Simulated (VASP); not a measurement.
# RbCoF3 (P1) in VASP: single point with r2SCAN+U

Aim: the single point of RbCoF3 with r2SCAN+U.

Program: VASP 6.6.1. These are calculated values, not measurements. Logs are shortened: lines on timing, memory, paths and dates and some standing lists are left out, and cuts for length are marked.

### Step 1. The cell of the first run

The typed cell holds 5 atoms: a = 4.048 Å, b = 4.119 Å, c = 4.074 Å, α = 89.40°, β = 90.29°, γ = 90.45°.

### Step 2. Single point, r2SCAN+U

The input, POSCAR:

```
RbCoF3
1.0
    4.0477810000     -0.0159150000     -0.0102140000
   -0.0159150000      4.1186810000      0.0212570000
   -0.0102140000      0.0212570000      4.0742510000
Rb F Co
1 3 1
Direct
    0.9813670000      0.9833880000      0.0059750000
    0.9667070000      0.5439860000      0.4644010000
    0.5077080000      0.0400680000      0.4739930000
    0.4915430000      0.5255010000      0.9963060000
    0.5006990000      0.5280860000      0.5746510000
```

The input, INCAR.step1:

```
PREC = Accurate
ENCUT = 520
ISMEAR = -1
SIGMA = 0.062
LREAL = False
LASPH = True
NELM = 150
LMAXMIX = 4
LDAU = True
LDAUTYPE = 2
LDAUL = -1 -1 2
LDAUU = 0 0 5.04
LDAUJ = 0 0 0
NBANDS = 28
GGA = PE
ALGO = Normal
EDIFF = 1E-4
LWAVE = True
LCHARG = False
```

The input, INCAR.step2:

```
PREC = Accurate
ENCUT = 520
EDIFF = 1E-7
ISMEAR = -1
SIGMA = 0.062
LREAL = False
LASPH = True
NELM = 150
ALGO = Normal
ISIF = 2
LWAVE = False
LCHARG = False
LMAXMIX = 4
LDAU = True
LDAUTYPE = 2
LDAUL = -1 -1 2
LDAUU = 0 0 5.04
LDAUJ = 0 0 0
LDAUPRINT = 1
METAGGA = R2SCAN
LMIXTAU = True
NBANDS = 28
ISTART = 1
```

The input, KPOINTS:

```
Automatic mesh
0
Gamma
  5 5 5
  0 0 0.5
```

Potentials or basis: VASP PAW PBE potentials, release 64 (Rb_sv, F, Co).

Command:

```bash
cat potpaw_PBE.64/Rb_sv/POTCAR potpaw_PBE.64/F/POTCAR potpaw_PBE.64/Co/POTCAR > POTCAR
cp INCAR.step1 INCAR
mpirun -np 1 vasp_std > vasp.out
cp INCAR.step2 INCAR
mpirun -np 1 vasp_std > vasp.out
```

OUTCAR:

```text
PREC = Accurate
   ENCUT = 520
   EDIFF = 1E-7
   ISMEAR = -1
   LREAL = False
   LASPH = True
   NELM = 150
   ISIF = 2
   METAGGA = R2SCAN
   ISTART = 1

 ion  position               nearest neighbor table
   1  0.981  0.983  0.006-   2 2.59   3 2.72   4 2.73   4 2.81   3 2.86   2 2.87   3 2.90   2 2.99
                             4 3.00   4 3.03   3 3.05   2 3.18   5 3.22   5 3.35   5 3.44   5 3.52
   2  0.967  0.544  0.464-   5 1.94   5 2.21   1 2.59   1 2.87   1 2.99   1 3.18
   3  0.508  0.040  0.474-   5 2.06   5 2.14   1 2.72   1 2.86   1 2.90   1 3.05
   4  0.492  0.526  0.996-   5 1.72   5 2.36   1 2.73   1 2.81   1 3.00   1 3.03
   5  0.501  0.528  0.575-   4 1.72   2 1.94   3 2.06   3 2.14   2 2.21   4 2.36   1 3.22   1 3.35
                             1 3.44   1 3.52   1 3.55   1 3.64   1 3.80   1 3.85

  LATTYP: Found a triclinic cell.
 ALAT       =     5.7287321943
 B/A-ratio  =     0.7065830687
 C/A-ratio  =     1.0060348592
 COS(alpha) =     0.0020099416
 COS(beta)  =     0.4989227756
 COS(gamma) =     0.7029909744

  Lattice vectors:

 A1 = (  -4.0375670000,  -0.0053420000,  -4.0640370000)
 A2 = (  -4.0477810000,   0.0159150000,   0.0102140000)
 A3 = (  -0.0057010000,   4.0974240000,  -4.0529940000)

Analysis of symmetry for initial positions (statically):
=====================================================================
 Subroutine PRICEL returns:
 Original cell was already a primitive cell.

 Routine SETGRP: Setting up the symmetry group for a
 triclinic supercell.

 Subroutine GETGRP returns: Found  1 space group operations
 (whereof  1 operations were pure point group operations)
 out of a pool of  2 trial point group operations.

The static configuration has the point symmetry C_1 .

Analysis of symmetry for dynamics (positions and initial velocities):
=====================================================================
 Subroutine PRICEL returns:
 Original cell was already a primitive cell.

 Routine SETGRP: Setting up the symmetry group for a
 triclinic supercell.

 Subroutine GETGRP returns: Found  1 space group operations
 (whereof  1 operations were pure point group operations)
 out of a pool of  2 trial point group operations.

The dynamic configuration has the point symmetry C_1 .

 Subroutine INISYM returns: Found  1 space group operations
 (whereof  1 operations are pure point group operations),
 and found     1 'primitive' translations

----------------------------------------------------------------------------------------

                                     Primitive cell

  volume of cell :      67.9207

  direct lattice vectors                    reciprocal lattice vectors
     4.047781000 -0.015915000 -0.010214000     0.247054230  0.000951472  0.000614392
    -0.015915000  4.118681000  0.021257000     0.000951472  0.242806379 -0.001264433
    -0.010214000  0.021257000  4.074251000     0.000614392 -0.001264433  0.245452024

  length of vectors
     4.047825174  4.118766603  4.074319256     0.247056826  0.242811536  0.245456050

  position of ions in fractional coordinates (direct lattice)
     0.981367000  0.983388000  0.005975000
     0.966707000  0.543986000  0.464401000
     0.507708000  0.040068000  0.473993000
     0.491543000  0.525501000  0.996306000
     0.500699000  0.528086000  0.574651000

  ion indices of the primitive-cell ions
   primitive index   ion index
                 1           1
                 2           2
                 3           3
                 4           4
                 5           5

----------------------------------------------------------------------------------------

 KPOINTS: Automatic mesh

Automatic generation of k-mesh.
 Grid dimensions read from file:
 generate k-points for:    5    5    5

 Generating k-lattice:

[... 49 lines left out ...]
   NGX,Y,Z   is equivalent  to a cutoff of  12.32, 12.92, 12.24 a.u.
   NGXF,Y,Z  is equivalent  to a cutoff of  24.64, 25.83, 24.48 a.u.
 SYSTEM =  unknown system
   PREC   = accura    normal or accurate (medium, high low for compatibility)
   ISTART =      1    job   : 0-new  1-cont  2-samecut
   ICHARG =      0    charge: 1-file 2-atom 10-const
   ISPIN  =      1    spin polarized calculation?
   LNONCOLLINEAR =      F non collinear calculations
   LSORBIT =      F    spin-orbit coupling
   LASPH  =      T    aspherical Exc in radial PAW
   ENCUT  =  520.0 eV  38.22 Ry    6.18 a.u.   7.53  7.66  7.58*2*pi/ulx,y,z
   NELM   =    150;   NELMIN=  2; NELMDL=  0     # of ELM steps
   EDIFF  = 0.1E-06   stopping-criterion for ELM
   LREAL  =      F    real-space projection
   EDIFFG = 0.1E-05   stopping-criterion for IOM
   NSW    =      0    number of steps for IOM
   IBRION =     -1    ionic relax: 0-MD 1-quasi-New 2-CG
   NFREE  =      0    steps in history (QN), initial steepest desc. (CG)
   ISIF   =      2    stress and relaxation
   ISYM   =      2    0-nonsym 1-usesym 2-fastsym
   POTIM  = 0.5000    time-step for ionic-motion
   TEBEG  =    0.0;   TEEND  =   0.0 temperature during run
   PSTRESS=    0.0 pullay stress
   NELECT =      39.0000    total number of electrons
   NUPDOWN=      -1.0000    fix difference up-down
   EMIN   =  10.00;   EMAX   =-10.00  energy-range for DOS
   EFERMI =   0.00;   METHOD = LEGACY
   ISMEAR =    -1;   SIGMA  =   0.06  broadening in eV -4-tet -1-fermi 0-gaus
   EFERMI_NEDOS =   21; number of points for ismear=-14 and -15
   IALGO  =     38    algorithm
   IMIX   =      4    mixing-type and parameters
     AMIX     =   0.40;   BMIX     =  1.00
     AMIX_MAG =   1.60;   BMIX_MAG =  1.00
  volume/ion in A,a.u.               =      13.58        91.67
  Fermi-wavevector in a.u.,A,eV,Ry     =   1.360700  2.571350 25.191248  1.851504
  Thomas-Fermi vector in A             =   2.487340
   LORBIT       =      0    0 simple, 1 ext, 2 COOP (PROOUT), +10 PAW based schemes
 LDA+U is selected, type is set to LDAUTYPE =  2
   angular momentum for each species LDAUL =    -1   -1    2
   U (eV)           for each species LDAUU =   0.0  0.0  5.0
   J (eV)           for each species LDAUJ =   0.0  0.0  0.0
   METAGGA = R2SCAN    functional components
   LHFCALC =     F    Hartree Fock is set to
   AEXX    =    0.0000 exact exchange contribution
   IVDW    =     0    specifies the selected vdW correction
   LEPSILON=     F    determine dielectric tensor
   LRPA    =     F    only Hartree local field effects (RPA)
 non-spin polarized calculation
  energy-cutoff  :      520.00
  volume of cell :       67.92
 maximum number of plane-waves:      1842
 NGX is ok and might be reduce to    30
   NGX = 15   NGY = 15   NGZ = 15

atom =   5  type =  3  l = 2

 onsite density matrix

spin component  1

  0.9714 -0.0010  0.0008  0.0003 -0.0062
 -0.0010  0.9835  0.0062 -0.0001  0.0068
  0.0008  0.0062  0.1592 -0.0297  0.0374
  0.0003 -0.0001 -0.0297  0.9836  0.0206
 -0.0062  0.0068  0.0374  0.0206  0.5803

spin component  2

  0.9714 -0.0010  0.0008  0.0003 -0.0062
 -0.0010  0.9835  0.0062 -0.0001  0.0068
  0.0008  0.0062  0.1592 -0.0297  0.0374
  0.0003 -0.0001 -0.0297  0.9836  0.0206
 -0.0062  0.0068  0.0374  0.0206  0.5803

 occupancies and eigenvectors

  o =  0.1546  v = -0.0017 -0.0067  0.9953  0.0379 -0.0893  0.0000  0.0000  0.0000  0.0000  0.0000      0.0000  0.0000  0.0000  0.0000  0.0000  0.0000  0.0000  0.0000  0.0000  0.0000
  o =  0.1546  v =  0.0000  0.0000  0.0000  0.0000  0.0000 -0.0017 -0.0067  0.9953  0.0379 -0.0893      0.0000  0.0000  0.0000  0.0000  0.0000  0.0000  0.0000  0.0000  0.0000  0.0000
  o =  0.5825  v =  0.0156 -0.0183  0.0908 -0.0445  0.9946  0.0000  0.0000  0.0000  0.0000  0.0000      0.0000  0.0000  0.0000  0.0000  0.0000  0.0000  0.0000  0.0000  0.0000  0.0000
  o =  0.5825  v =  0.0000  0.0000  0.0000  0.0000  0.0000  0.0156 -0.0183  0.0908 -0.0445  0.9946      0.0000  0.0000  0.0000  0.0000  0.0000  0.0000  0.0000  0.0000  0.0000  0.0000
  o =  0.9714  v =  0.9955  0.0933  0.0009  0.0044 -0.0138  0.0000  0.0000  0.0000  0.0000  0.0000      0.0000  0.0000  0.0000  0.0000  0.0000  0.0000  0.0000  0.0000  0.0000  0.0000
  o =  0.9714  v =  0.0000  0.0000  0.0000  0.0000  0.0000  0.9955  0.0933  0.0009  0.0044 -0.0138      0.0000  0.0000  0.0000  0.0000  0.0000  0.0000  0.0000  0.0000  0.0000  0.0000
  o =  0.9837  v =  0.0000  0.0000  0.0000  0.0000  0.0000  0.0930 -0.9954 -0.0086  0.0093 -0.0185      0.0000  0.0000  0.0000  0.0000  0.0000  0.0000  0.0000  0.0000  0.0000  0.0000
  o =  0.9837  v =  0.0930 -0.9954 -0.0086  0.0093 -0.0185  0.0000  0.0000  0.0000  0.0000  0.0000      0.0000  0.0000  0.0000  0.0000  0.0000  0.0000  0.0000  0.0000  0.0000  0.0000
  o =  0.9855  v = -0.0045  0.0084 -0.0337  0.9982  0.0479  0.0000  0.0000  0.0000  0.0000  0.0000      0.0000  0.0000  0.0000  0.0000  0.0000  0.0000  0.0000  0.0000  0.0000  0.0000
  o =  0.9855  v =  0.0000  0.0000  0.0000  0.0000  0.0000 -0.0045  0.0084 -0.0337  0.9982  0.0479      0.0000  0.0000  0.0000  0.0000  0.0000  0.0000  0.0000  0.0000  0.0000  0.0000

 number of electron      39.0000010 magnetization

 Free energy of the ion-electron system (eV)
  ---------------------------------------------------
  ext. energy  EPLUGINS =         0.00000000
  ---------------------------------------------------
  free energy    TOTEN  =       -44.20442122 eV

  energy without entropy =      -44.17877450  energy(sigma->0) =      -44.19159786

 E-fermi :   3.0246     XC(G=0): -10.6643

 val. band max:        2.9460857123   @ k =  -0.0000  -0.4000   0.3000
 cond. band min:       3.1257462501   @ k =   0.4000   0.2000   0.5000
 fundamental gap:      0.1796605379
 Fermi energy:         3.0246136368

 k-point     1 :      -0.0000    0.0000    0.1000
  band No.  band energies     occupation
      1     -24.2869      2.00000
      2     -22.9693      2.00000
      3     -22.2975      2.00000
      4     -21.9753      2.00000
      5      -7.8102      2.00000
      6      -7.7717      2.00000
[... 733 lines left out ...]
     27      12.7953      0.00000
     28      13.7008      0.00000

 [... further k-points ...]
[... 5 lines left out ...]
  --------------------------------------------------------------------------------------
  -------------------------------------------------------------------------------------
  Total        0.4040536     -0.0802927      4.9906002      0.2614752     -0.4088669     -0.1988001
  in kB        9.5312003     -1.8940207    117.7230257      6.1679265     -9.6447424     -4.6894865
  external PRESSURE =      41.7867351 kB  Pullay stress =       0.0000000 kB

 VOLUME and BASIS-vectors are now :
 -----------------------------------------------------------------------------
  energy-cutoff  :      520.00
  volume of cell :       67.92
      direct lattice vectors                 reciprocal lattice vectors
     4.047781000 -0.015915000 -0.010214000     0.247054230  0.000951472  0.000614392
    -0.015915000  4.118681000  0.021257000     0.000951472  0.242806379 -0.001264433
    -0.010214000  0.021257000  4.074251000     0.000614392 -0.001264433  0.245452024

 POSITION                                       TOTAL-FORCE (eV/Angst)
 -----------------------------------------------------------------------------------
      3.95665      4.03477      0.03522         0.281324      0.805824     -0.174100
      3.89962      2.23499      1.89378         0.850949     -0.458485      1.186800
      2.04961      0.16702      1.92683        -0.354891     -0.214608      1.014534
      1.97112      2.17773      4.06535        -0.214655     -0.144122      3.489802
      2.01245      2.17926      2.34738        -0.562727      0.011392     -5.517036
 -----------------------------------------------------------------------------------
    total drift:                               -0.010202     -0.008184      0.033112

  FREE ENERGIE OF THE ION-ELECTRON SYSTEM (eV)
  ---------------------------------------------------
  free  energy   TOTEN  =       -44.2044212158 eV

  energy  without entropy=      -44.1787745015  energy(sigma->0) =      -44.19159786
```

Run time: 15 min. Hardware: 1 thread of AMD EPYC 7R43 (Zen 3), shared host; peak memory 0.21 GiB.

Results:

| Quantity | Value |
| --- | --- |
| Free energy | -44.2044 eV |
| Pressure | 4.2 GPa |
| Largest force | 5.546 eV/Å |
| Band gap on the k mesh | zero (an odd number of electrons rules out a gap without spin polarisation) |

Forces on the atoms (eV/Å):
```
Rb   0.281  0.806 -0.174
F    0.851 -0.458  1.187
F   -0.355 -0.215  1.015
F   -0.215 -0.144  3.490
Co  -0.563  0.011 -5.517
```

Stress tensor (GPa, compression positive):
```
 0.95  0.62 -0.47
 0.62 -0.19 -0.96
-0.47 -0.96 11.77
```

Eigenvalues of the final occupation matrices:
| site | spin | trace | eigenvalues |
| --- | --- | --- | --- |
| site 5 d | 1 | 3.68 | 0.15 0.58 0.97 0.98 0.99 |
| site 5 d | 2 | 3.68 | 0.15 0.58 0.97 0.98 0.99 |

Caveat: the stress differs along the axes, from -0 to 12 GPa; the PAW data sets were made with another functional, which shifts forces and pressure a little; an odd number of electrons without spin polarisation forces a metal; a magnetic or distorted state may lie lower; the run has no spin polarisation; U without spin polarisation on a metal has little footing.

The gap in the log of VASP goes by the Fermi energy; the results here count the filled bands.